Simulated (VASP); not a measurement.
# SiGeO4 (Cmmm) in VASP: settings compared, part 2 of 2

VASP 6.6.1.

## 3. Band structure, LDA

This run uses another cell than the first one, of 7.54 Å³/atom, 0.885 times its volume.

INCAR

```
ALGO = Normal ; EDIFF = 1E-6
ENCUT = 300 ; GGA = CA
ISIF = 2 ; ISMEAR = 0
KPAR = 2 ; LASPH = True
LCHARG = False ; LREAL = False
LWAVE = False ; NBANDS = 30
NELM = 100 ; PREC = Accurate
SIGMA = 0.02
```

KPOINTS

```
k-points
0
Gamma
  6 4 4
```

POSCAR

```
SiGeO4                                  
1.0
    0.0000000000      0.0000000000      2.6949637366
    4.0975273936      0.0087299598      0.0000000000
    0.0087299598      4.0975273936      0.0000000000
  Si              Ge              O             
     1     1     4
Direct
     0.5000000000000000    0.5000000000000000    0.5000000000000000
     1.0000000000000000    0.0000000000000000    0.0000000000000000
     1.0000000000000000    0.6892172099052384    0.6892172099052385
     0.5000000000000000    0.7934616659996339    0.2065383340003662
     0.0000000000000000    0.3107827900947616    0.3107827900947616
     0.5000000000000000    0.2065383340003662    0.7934616659996339
```

KPOINTS_OPT

```
path GXMGZRAZ,XR,MA
10
line-mode
reciprocal
 0.0000000000  0.0000000000  0.0000000000  G
 0.0000000000  0.0000000000  0.5000000000  X

 0.0000000000  0.0000000000  0.5000000000  X
 0.0000000000  0.5000000000  0.5000000000  M

 0.0000000000  0.5000000000  0.5000000000  M
 0.0000000000  0.0000000000  0.0000000000  G

 0.0000000000  0.0000000000  0.0000000000  G
 0.5000000000  0.0000000000  0.0000000000  Z

 0.5000000000  0.0000000000  0.0000000000  Z
 0.5000000000  0.0000000000  0.5000000000  R

 0.5000000000  0.0000000000  0.5000000000  R
 0.5000000000  0.5000000000  0.5000000000  A

 0.5000000000  0.5000000000  0.5000000000  A
 0.5000000000  0.0000000000  0.0000000000  Z

 0.0000000000  0.0000000000  0.5000000000  X
 0.5000000000  0.0000000000  0.5000000000  R

 0.0000000000  0.5000000000  0.5000000000  M
 0.5000000000  0.5000000000  0.5000000000  A
```

Potentials or basis: VASP PAW LDA potentials, release 64 (Si, Ge_d, O).

Command:

```bash
cat potpaw_LDA.64/Si/POTCAR potpaw_LDA.64/Ge_d/POTCAR potpaw_LDA.64/O/POTCAR > POTCAR
mpirun -np 2 vasp_std > vasp.out
```

Run time: 17 s. Hardware: 2 MPI ranks of AMD EPYC 7R13 (Zen 3), shared host; peak memory 0.11 GiB.

The run converged, but a check on its numbers failed (symmetry, net force, bounds or a known fault of this set-up), so they aren't taken as properties of the crystal.

Caveat: the cutoff lies under the usual one of these potentials, so the numbers hold a large basis-set error.

## 4. Band structure, PBEsol

This run uses another cell than the first one, of 8.61 Å³/atom, 1.011 times its volume.

INCAR

```
SYSTEM = SiGeO4
PREC = Accurate
ENCUT = 520
EDIFF = 1E-6
ISMEAR = 0
SIGMA = 0.02
LREAL = .FALSE.
LASPH = .TRUE.
NELM = 80
ALGO = Normal
ISIF = 2
LWAVE = .FALSE.
LCHARG = .FALSE.
GGA = PS
KPAR = 2
```

KPOINTS

```
Automatic mesh
0
G
  4 3 3
  0 0 0
```

POSCAR

```
SiGeO4                                  
1.0
    0.0000000000      0.0000000000      2.7862476756
    4.3058300870      0.0238695036      0.0000000000
    0.0238695036      4.3058300870      0.0000000000
  Si              Ge              O             
     1     1     4
Direct
     0.5000000000000000    0.5000000000000000    0.5000000000000000
     1.0000000000000000    1.0000000000000000    0.0000000000000000
     0.0000000000000000    0.6860347169001364    0.6860347169001364
     0.5000000000000000    0.7967138277400654    0.2032861722599347
     0.0000000000000000    0.3139652830998636    0.3139652830998636
     0.5000000000000000    0.2032861722599347    0.7967138277400654
```

KPOINTS_OPT: that of step 3 with these lines changed.

```diff
@@ -1,3 +1,3 @@
 path GXMGZRAZ,XR,MA
-10
+20
 line-mode
```

Potentials or basis: VASP PAW PBE potentials, release 64 (Si, Ge_d, O).

Command:

```bash
cat potpaw_PBE.64/Si/POTCAR potpaw_PBE.64/Ge_d/POTCAR potpaw_PBE.64/O/POTCAR > POTCAR
mpirun -np 2 vasp_std > vasp.out
```

It took 37 s on 2 MPI ranks of Intel Xeon Platinum 8488C (Sapphire Rapids), shared host; peak memory 0.18 GiB.

It converged, with:

| Quantity | Value |
| --- | --- |
| Free energy | -44.9242 eV |
| Pressure | 0.3 GPa |
| Largest force | 0.005 eV/Å |
| Band gap on the k mesh | 3.05 eV, direct |
| Band gap along the path | 3.05 eV, direct |

Forces in eV/Å, atoms in the order of the input:
```
Si   0.000  0.000  0.000
Ge   0.000  0.000  0.000
O   -0.003 -0.003  0.000
O    0.003 -0.003  0.000
O    0.003  0.003  0.000
O   -0.003  0.003  0.000
```

Levels at the corners of the path, in eV from the valence-band top:
```
point  band 17  band 18  band 19  band 20  band 21  band 22  band 23  band 24  band 25
    Γ    -2.50    -2.32    -0.90    -0.86     0.00     3.05     6.30     7.20     7.50
    X    -3.12    -2.66    -1.89    -0.94    -0.92     5.17     6.67     7.92     8.24
    X    -3.12    -2.66    -1.89    -0.94    -0.92     5.17     6.67     7.92     8.24
    M    -2.60    -2.57    -2.44    -2.28    -1.47     4.74     6.92     8.81     9.05
    M    -2.60    -2.57    -2.44    -2.28    -1.47     4.74     6.92     8.81     9.05
    Γ    -2.50    -2.32    -0.90    -0.86     0.00     3.05     6.30     7.20     7.50
    Γ    -2.50    -2.32    -0.90    -0.86     0.00     3.05     6.30     7.20     7.50
    Z    -3.95    -2.97    -2.47    -2.29    -2.22     5.97     8.67    10.43    11.03
    Z    -3.95    -2.97    -2.47    -2.29    -2.22     5.97     8.67    10.43    11.03
    R    -3.39    -2.12    -1.67    -1.51    -1.50     6.06     8.62     8.75     8.81
    R    -3.39    -2.12    -1.67    -1.51    -1.50     6.06     8.62     8.75     8.81
    A    -3.77    -1.61    -1.56    -1.52    -1.17     4.57     6.32     9.61    10.76
    A    -3.77    -1.61    -1.56    -1.52    -1.17     4.57     6.32     9.61    10.74
    Z    -3.95    -2.97    -2.47    -2.29    -2.22     5.97     8.67    10.43    11.03
    X    -3.12    -2.66    -1.89    -0.94    -0.92     5.17     6.67     7.92     8.24
    R    -3.39    -2.12    -1.67    -1.51    -1.50     6.06     8.62     8.75     8.81
    M    -2.60    -2.57    -2.44    -2.28    -1.47     4.74     6.92     8.81     9.05
    A    -3.77    -1.61    -1.56    -1.52    -1.17     4.57     6.32     9.61    10.88
```

Caveat: the k mesh is coarse (spacing up to 0.56 Å⁻¹), so the values aren't converged; the PAW data sets were made with another functional, which shifts forces and pressure a little. Expect the measured gap to be larger: semilocal functionals such as PBEsol lack the derivative discontinuity.

## 5. Band structure, PBE

This run uses another cell than the first one, of 8.86 Å³/atom, 1.040 times its volume.

POSCAR

```
SiGeO4                                  
1.0
    0.0000000000      0.0000000000      2.8002632651
    4.3567555444      0.0267931194      0.0000000000
    0.0267931194      4.3567555444      0.0000000000
  Si              Ge              O             
     1     1     4
Direct
     0.5000000000000000    0.5000000000000000    0.5000000000000000
     0.0000000000000000    0.0000000000000000    0.0000000000000000
     0.0000000000000000    0.6847580293319622    0.6847580293319622
     0.5000000000000000    0.7971126439540048    0.2028873560459951
     0.0000000000000000    0.3152419706680380    0.3152419706680380
     0.5000000000000000    0.2028873560459951    0.7971126439540048
```

INCAR.step1

```
ALGO     = Normal         # electronic algorithm
EDIFF    = 1E-6           # SCF threshold, eV
ENCUT    = 520            # plane-wave cutoff, eV
GGA      = PE             # functional
ISIF     = 2              # what is computed and relaxed
ISMEAR   = 0              # smearing method
KPAR     = 2            
LASPH    = True           # aspherical terms in the spheres
LCHARG   = True           # write CHGCAR
LREAL    = False          # projectors in reciprocal space
LWAVE    = False          # write WAVECAR
NELM     = 100            # most SCF steps
PREC     = Accurate       # precision mode
SIGMA    = 0.02           # smearing width, eV
```

KPOINTS.step1

```
k-points
0
Gamma
  12 8 8
```

INCAR.step2

```
ALGO     = Normal         # electronic algorithm
EDIFF    = 1E-6           # SCF threshold, eV
ENCUT    = 520            # plane-wave cutoff, eV
GGA      = PE             # functional
ICHARG   = 11             # starting density
ISIF     = 2              # what is computed and relaxed
ISMEAR   = 0              # smearing method
KPAR     = 2            
LASPH    = True           # aspherical terms in the spheres
LCHARG   = False          # write CHGCAR
LREAL    = False          # projectors in reciprocal space
LWAVE    = False          # write WAVECAR
NELM     = 100            # most SCF steps
PREC     = Accurate       # precision mode
SIGMA    = 0.05           # smearing width, eV
```

KPOINTS.step2

```
path GXMGZRAZ,XR,MA
20
line-mode
reciprocal
 0.0000000000  0.0000000000  0.0000000000  G
 0.0000000000  0.0000000000  0.5000000000  X

 0.0000000000  0.0000000000  0.5000000000  X
 0.0000000000  0.5000000000  0.5000000000  M

 0.0000000000  0.5000000000  0.5000000000  M
 0.0000000000  0.0000000000  0.0000000000  G

 0.0000000000  0.0000000000  0.0000000000  G
 0.5000000000  0.0000000000  0.0000000000  Z

 0.5000000000  0.0000000000  0.0000000000  Z
 0.5000000000  0.0000000000  0.5000000000  R

 0.5000000000  0.0000000000  0.5000000000  R
 0.5000000000  0.5000000000  0.5000000000  A

 0.5000000000  0.5000000000  0.5000000000  A
 0.5000000000  0.0000000000  0.0000000000  Z

 0.0000000000  0.0000000000  0.5000000000  X
 0.5000000000  0.0000000000  0.5000000000  R

 0.0000000000  0.5000000000  0.5000000000  M
 0.5000000000  0.5000000000  0.5000000000  A
```

Command:

```bash
cat potpaw_PBE.64/Si/POTCAR potpaw_PBE.64/Ge_d/POTCAR potpaw_PBE.64/O/POTCAR > POTCAR
cp INCAR.step1 INCAR
cp KPOINTS.step1 KPOINTS
mpirun -np 2 vasp_std > vasp.out
cp INCAR.step2 INCAR
cp KPOINTS.step2 KPOINTS
mpirun -np 2 vasp_std > vasp.out
```

It took 48 s on 2 MPI ranks of Intel Xeon 6975P-C (Granite Rapids), shared host; peak memory 0.31 GiB.

It converged, with:

```
Band gap on the k mesh  : 2.71 eV, direct
Band gap along the path : 2.71 eV, direct
```

Levels at the corners of the path, in eV from the valence-band top:
| point | band 18 | band 19 | band 20 | band 21 | band 22 | band 23 | band 24 | band 25 |
| --- | --- | --- | --- | --- | --- | --- | --- | --- |
| Γ | -2.24 | -0.86 | -0.83 | 0.00 | 2.71 | 6.34 | 7.22 | 7.56 |
| X | -2.57 | -1.84 | -0.92 | -0.88 | 4.87 | 6.45 | 7.97 | 8.28 |
| X | -2.57 | -1.84 | -0.92 | -0.88 | 4.87 | 6.45 | 7.97 | 8.28 |
| M | -2.42 | -2.35 | -2.19 | -1.39 | 4.47 | 6.73 | 8.76 | 9.00 |
| M | -2.42 | -2.35 | -2.19 | -1.39 | 4.47 | 6.73 | 8.76 | 9.00 |
| Γ | -2.24 | -0.86 | -0.83 | 0.00 | 2.71 | 6.34 | 7.22 | 7.56 |
| Γ | -2.24 | -0.86 | -0.83 | 0.00 | 2.71 | 6.34 | 7.22 | 7.56 |
| Z | -2.77 | -2.27 | -2.16 | -2.13 | 5.69 | 8.42 | 10.34 | 11.00 |
| Z | -2.77 | -2.27 | -2.16 | -2.13 | 5.69 | 8.42 | 10.34 | 10.68 |
| R | -2.06 | -1.60 | -1.46 | -1.41 | 5.80 | 8.44 | 8.54 | 8.58 |
| R | -2.06 | -1.60 | -1.46 | -1.41 | 5.80 | 8.44 | 8.54 | 8.58 |
| A | -1.54 | -1.53 | -1.47 | -1.09 | 4.37 | 6.18 | 9.48 | 10.70 |
| A | -1.54 | -1.53 | -1.47 | -1.09 | 4.37 | 6.18 | 9.48 | 10.74 |
| Z | -2.77 | -2.27 | -2.16 | -2.13 | 5.69 | 8.42 | 10.34 | 10.68 |
| X | -2.57 | -1.84 | -0.92 | -0.88 | 4.87 | 6.45 | 7.97 | 8.28 |
| R | -2.06 | -1.60 | -1.46 | -1.41 | 5.80 | 8.44 | 8.54 | 8.58 |
| M | -2.42 | -2.35 | -2.19 | -1.39 | 4.47 | 6.73 | 8.76 | 9.00 |
| A | -1.54 | -1.53 | -1.47 | -1.09 | 4.37 | 6.18 | 9.48 | 10.75 |

Caveat: the log is that of the step along the path at fixed density, whose energy, stress, charges and moments have no meaning.

## 6. Overview

| level | cell | k mesh | further INCAR settings | mesh quality | gap on the mesh (eV) | pressure (GPa) |
| --- | --- | --- | --- | --- | --- | --- |
| PBEsol | Cmmm, 8.52 Å³/atom | 12 × 8 × 8 | ALGO = Fast; EDIFF = 1e-06; NBANDS = 30 | not flagged | 3.46 | 4.6 |
| PBEsol | Cmmm, 8.61 Å³/atom | 4 × 3 × 3 | ALGO = Normal; EDIFF = 1e-06 | coarse | 3.05 | 0.3 |
| PBE | Cmmm, 8.86 Å³/atom | 12 × 8 × 8 | ALGO = Normal; EDIFF = 1e-06 | not flagged | 2.71 | - |

Alike in all rows: task band structure; potentials or basis VASP PAW PBE potentials, release 64 (Si, Ge_d, O); no spin polarisation; cutoff (eV) 520; smearing gaussian 0.02 eV.

Caveats: some runs use coarse meshes; the PAW data sets were made with another functional, which shifts forces and pressure a little (some runs).

Absolute energies hang on the potentials; compare differences alone.
